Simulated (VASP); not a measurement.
## Te2Ir2O: single point with PBEsol

The system is Te2Ir2O.

```xyz
10
Lattice="5.4299 3.3537 0.0000 5.4299 -3.3537 0.0000 0.0000 0.0000 -5.9239" Properties=species:S:1:pos:R:3 pbc="T T T"
Ir    1.9222    1.0101   -4.2433
Ir    8.9376   -1.0101   -1.2813
Ir    8.9376    1.0101   -4.2433
Ir    1.9222   -1.0101   -1.2813
Te    2.3881    0.8263   -2.2072
Te    8.4717   -0.8263   -5.1692
Te    8.4717    0.8263   -2.2072
Te    2.3881   -0.8263   -5.1692
O     5.4299   -1.9632   -4.5270
O     5.4299    1.9632   -1.5651
```

The cell was built by a generator and needn't be a form met in nature.

| Item | Value |
| --- | --- |
| Program | VASP 6.6.1 |
| Task | single point |
| Functional | PBEsol |
| Potentials or basis | VASP PAW PBE potentials, release 64 (Ir, Te, O) |
| Cutoff | 520 eV |
| k mesh | 3 × 3 × 3 |
| Occupations | fermi-dirac, width 0.0897 eV |
| Spin | no spin polarisation |
| Dipole correction | no |
| Further INCAR settings | ALGO = Normal; EDIFF = 1e-06; NBANDS = 47 |

| Property | Result |
| --- | --- |
| Pressure | 89.2 GPa |
| Largest force | 14.489 eV/Å |
| Band gap on the k mesh | none (metal or under the smearing width) |

Forces on the atoms (eV/Å):
```
Ir  -14.142   2.607  -1.773
Ir   14.142  -2.607  -1.773
Ir   14.142   2.607  -1.773
Ir  -14.142  -2.607  -1.773
Te   -1.251   1.028   1.746
Te    1.251  -1.028   1.746
Te    1.251   1.028   1.746
Te   -1.251  -1.028   1.746
O     0.000   0.334   0.055
O     0.000  -0.334   0.055
```

Stress tensor (GPa, compression positive):
```
 36.26   0.00   0.00
  0.00 113.97   0.00
  0.00   0.00 117.39
```

Levels at points of the mesh, in eV from the Fermi level:
```csv
k point,band 32,band 33,band 34,band 35,band 36,band 37,band 38,band 39,band 40,band 41
"(0.00, 0.00, 0.00)",-1.74,-1.53,-1.42,-0.69,-0.58,-0.40,-0.35,0.37,1.68,1.81
```

Run time: 85 s on 1 thread of Intel(R) Xeon(R) Platinum 8559C (Emerald Rapids) (shared host), peak memory 0.35 GiB.

Caveat: the k mesh is coarse (spacing up to 0.37 Å⁻¹), so the values aren't converged; the pressure on the cell as given is tens of GPa; the PAW data sets were made with another functional, which shifts forces and pressure a little. The run has no spin-orbit coupling, so splittings on Ir, Te are missing.
